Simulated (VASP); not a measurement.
Calculation: PBEsol GGA, VASP's PBE PAW potentials (set 64) (plane waves; VASP).

A VASP calculation is set up with these files.

### KPOINTS
```
k-points along high-symmetry lines
8
Line-mode
Reciprocal
  0.000000   0.000000   0.000000 ! GAMMA
 -0.500000  -0.500000   0.000000 ! Y

 -0.500000  -0.500000   0.000000 ! Y
 -0.625000  -0.375000   0.000000 ! C_0

 -0.375000   0.375000   0.000000 ! SIGMA_0
  0.000000   0.000000   0.000000 ! GAMMA

  0.000000   0.000000   0.000000 ! GAMMA
  0.500000   0.500000   0.500000 ! Z

  0.500000   0.500000   0.500000 ! Z
  0.125000   0.875000   0.500000 ! A_0

 -0.125000   0.125000   0.500000 ! E_0
  0.000000   0.000000   0.500000 ! T

  0.000000   0.000000   0.500000 ! T
 -0.500000  -0.500000   0.000000 ! Y

  0.000000   0.000000   0.000000 ! GAMMA
 -0.500000   0.000000   0.000000 ! S

 -0.500000   0.000000   0.000000 ! S
  0.000000   0.500000   0.500000 ! R

  0.000000   0.500000   0.500000 ! R
  0.500000   0.500000   0.500000 ! Z

  0.500000   0.500000   0.500000 ! Z
  0.000000   0.000000   0.500000 ! T
```

### INCAR
```
ALGO = Normal
EDIFF = 1E-7
ENCUT = 400
GGA = PS
ICHARG = 11
ISMEAR = 0
LASPH = T
LCHARG = F
LMAXMIX = 6
LORBIT = 11
LREAL = F
LWAVE = F
NELM = 100
PREC = Accurate
SIGMA = 0.05
SYSTEM = Au3Pd
```

File POSCAR:
```
Au3Pd
1.0
  0.0153038242   4.0309925983   4.0157312787
  4.0309925983   0.0153038242   4.0157312787
  2.0231482113   2.0231482113   0.0000000000
Pd Au
1 3
Cart
  0.0000000000   0.0000000000   0.0000000000
  2.0154962992   0.0076519121   2.0078656393
  0.0076519121   2.0154962992   2.0078656393
  2.0231482113   2.0231482113   4.0157312787
```

POTCAR, in this order: Pd Au (PBE.64 set). Program: vasp_std. Read from the step before: CHGCAR.

The resulting files:

File OSZICAR:
```
       N       E                     dE             d eps       ncg     rms          rms(c)
DAV:   1     0.242745955591E+03    0.24275E+03   -0.19111E+04  4400   0.133E+03
DAV:   2    -0.969504882691E+01   -0.25244E+03   -0.24618E+03  5145   0.317E+02
DAV:   3    -0.153751091941E+02   -0.56801E+01   -0.55976E+01  4769   0.483E+01
DAV:   4    -0.154415400410E+02   -0.66431E-01   -0.66218E-01  4786   0.524E+00
DAV:   5    -0.154429428129E+02   -0.14028E-02   -0.14020E-02  5023   0.728E-01
DAV:   6    -0.154429776328E+02   -0.34820E-04   -0.34813E-04  4934   0.104E-01
DAV:   7    -0.154429782780E+02   -0.64518E-06   -0.64407E-06  5024   0.152E-02
DAV:   8    -0.154429782971E+02   -0.19097E-07   -0.20121E-07  3486   0.245E-03
   1 F= -.15442978E+02 E0= -.15442021E+02  d E =-.191385E-02
```

File OUTCAR:
```
 val. band max:        9.3608159200   @ k =  -0.0536   0.0536   0.5000

 cond. band min:       9.4046452800   @ k =  -0.0536   0.0536   0.5000



 k-point     1 :       0.0000    0.0000    0.0000
  band No.  band energies     occupation
      1      -0.1310      2.00000
      2       2.3457      2.00000
      3       2.3562      2.00000
      4       2.7167      2.00000
      5       3.1264      2.00000
      6       4.6269      2.00000
      7       4.7634      2.00000
      8       4.9660      2.00000
      9       5.0261      2.00000
     10       5.4129      2.00000
     11       5.4202      2.00000
     12       5.8605      2.00000
     13       6.7176      2.00000
     14       7.1288      2.00000
     15       7.6430      2.00000
     16       7.7849      2.00000
     17       7.8078      2.00000
     18       8.5645      2.00000
     19       8.6357      2.00000
     20       8.7137      2.00000
     21       8.7665      2.00000
     22       8.9561      2.00000
     23       9.0237      2.00000
     24      11.0447      0.00000
     25      13.1295      0.00000

 k-point     2 :      -0.0714   -0.0714    0.0000
  band No.  band energies     occupation
      1      -0.0715      2.00000
      2       2.3722      2.00000
      3       2.3888      2.00000
      4       2.7438      2.00000
      5       3.1505      2.00000
      6       4.6565      2.00000
      7       4.7569      2.00000
      8       4.9387      2.00000
      9       5.0547      2.00000
     10       5.4302      2.00000
     11       5.4333      2.00000
     12       5.8336      2.00000
     13       6.7268      2.00000
     14       7.0890      2.00000
     15       7.5653      2.00000
     16       7.6106      2.00000
     17       7.7546      2.00000
     18       8.0244      2.00000
     19       8.5727      2.00000
     20       8.7438      2.00000
     21       8.9105      2.00000
     22       9.1452      2.00000
     23       9.1799      2.00000
     24      10.6669      0.00000
...
```

The density is held fixed in this step, so its total energy and stress have no physical meaning. Unless said otherwise, spin-orbit coupling is left out, though it shifts the bands of the heavy elements here.

The structure was generated: Au3Pd was put into an ordered model structure (Cmmm), which need not be its known phase. It was relaxed first. The electron count is odd and the run is not spin-polarised, which forces a metal.
